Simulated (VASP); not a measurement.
Computed with PBEsol GGA, VASP's PBE PAW potentials (set 64) (plane waves; VASP).

VASP input:

**POSCAR**
```
BeCl2
1
   -2.8240434554     5.2421835516     2.5952094808
    2.8240434554    -5.2421835516     2.5952094808
    2.8240434554     5.2421835516    -2.5952094808
Be Cl
2 4
Direct
  0.2500000000   0.2500000000   0.0000000000
  0.7500000000   0.7500000000   0.0000000000
  0.6043793576   0.3052064121   0.9095857697
  0.3956206424   0.6947935879   0.0904142303
  0.8956206424   0.8052064121   0.7008270545
  0.1043793576   0.1947935879   0.2991729455
```

File KPOINTS:
```
Automatic mesh
0
Gamma
7 7 7
0 0 0
```

**INCAR**
```
! general
SYSTEM   =  BeCl2
PREC     =  Accurate
ENCUT    =  400
LREAL    =  .FALSE.
LASPH    =  .TRUE.
NBANDS   =  60

! electronic loop
EDIFF    =  1E-7
NELM     =  100
ALGO     =  Normal

! smearing
ISMEAR   =  0
SIGMA    =  0.01

! functional
GGA      =  PS

! output
LWAVE    =  .FALSE.
LCHARG   =  .FALSE.
NEDOS    =  1001

! other
LOPTICS  =  .TRUE.
CSHIFT   =  0.1
```

POTCAR, in this order: Be Cl (PBE.64 set). Program: vasp_std.

The run wrote:

OSZICAR:
```
       N       E                     dE             d eps       ncg     rms          rms(c)
DAV:   1     0.144077725325E+03    0.14408E+03   -0.97647E+03  7680   0.363E+02
DAV:   2    -0.151279167855E+02   -0.15921E+03   -0.15001E+03  9556   0.107E+02
DAV:   3    -0.248297203175E+02   -0.97018E+01   -0.95860E+01  9672   0.262E+01
DAV:   4    -0.249312118488E+02   -0.10149E+00   -0.10145E+00  9328   0.282E+00
DAV:   5    -0.249328459801E+02   -0.16341E-02   -0.16341E-02  9644   0.355E-01    0.104E+01
DAV:   6    -0.245425711944E+02    0.39027E+00   -0.10561E-01  8668   0.163E+00    0.583E+00
DAV:   7    -0.244986361135E+02    0.43935E-01   -0.23337E-01  9136   0.146E+00    0.138E+00
DAV:   8    -0.245013918022E+02   -0.27557E-02   -0.27483E-02  8612   0.590E-01    0.702E-01
DAV:   9    -0.245017627412E+02   -0.37094E-03   -0.23977E-03  9120   0.155E-01    0.185E-01
DAV:  10    -0.245018856919E+02   -0.12295E-03   -0.19577E-04  9308   0.452E-02    0.128E-01
DAV:  11    -0.245020809725E+02   -0.19528E-03   -0.15271E-04  8444   0.343E-02    0.130E-02
DAV:  12    -0.245020799672E+02    0.10053E-05   -0.38677E-06  9396   0.523E-03    0.501E-03
DAV:  13    -0.245020831173E+02   -0.31501E-05   -0.30500E-06  8452   0.459E-03    0.371E-03
DAV:  14    -0.245020830061E+02    0.11118E-06   -0.70793E-08  8948   0.785E-04    0.269E-03
DAV:  15    -0.245020829801E+02    0.26004E-07   -0.22204E-08  7524   0.428E-04
   1 F= -.24502083E+02 E0= -.24502083E+02  d E =-.159595E-19
 imaginary and real dielectric function
```

### OUTCAR
```
------------------------ aborting loop because EDIFF is reached ----------------------------------------
  FORCE on cell =-STRESS in cart. coord.  units (eV):
  Direction    XX          YY          ZZ          XY          YZ          ZX
  --------------------------------------------------------------------------------------
  Total       -0.0642273     -0.0068042      0.0077619      0.0000000      0.0000000      0.0000000
  in kB       -0.6695984     -0.0709365      0.0809211      0.0000000      0.0000000      0.0000000
  external PRESSURE =      -0.2198712 kB  Pullay stress =       0.0000000 kB
  volume of cell :      153.68
      direct lattice vectors                 reciprocal lattice vectors
    -2.824043455  5.242183552  2.595209481     0.000000000  0.095380102  0.192662675
     2.824043455 -5.242183552  2.595209481     0.177051100  0.000000000  0.192662675
     2.824043455  5.242183552 -2.595209481     0.177051100  0.095380102  0.000000000
  FREE ENERGIE OF THE ION-ELECTRON SYSTEM (eV)
  ---------------------------------------------------
  free  energy   TOTEN  =       -24.5020829801 eV

  energy  without entropy=      -24.5020829801  energy(sigma->0) =      -24.50208298

 plasma frequency squared (from intraband transitions) (eV^2)
  --------------------------------------------------------------------------------------
       0.000       0.000       0.000
       0.000       0.000       0.000
       0.000       0.000       0.000

 plasma frequency squared (from interband transitions, int dw w eps(2)(w)) (eV^2)
  --------------------------------------------------------------------------------------
     236.714       0.000       0.000      -0.000       0.000       0.000
       0.000       0.000     236.936       0.000       0.000       0.000
       0.000       0.000       0.000       0.000     238.965       0.000
```
(Selected blocks of OUTCAR.)

Without a dispersion term in the relaxation, distances and binding between the weakly bound layers, chains or molecules are unreliable, and so is what depends on them.

The structure comes from a computed database's BeCl2 entry (Ibam), a phase known from measurement. It was relaxed first, which changed the volume by +10 %.
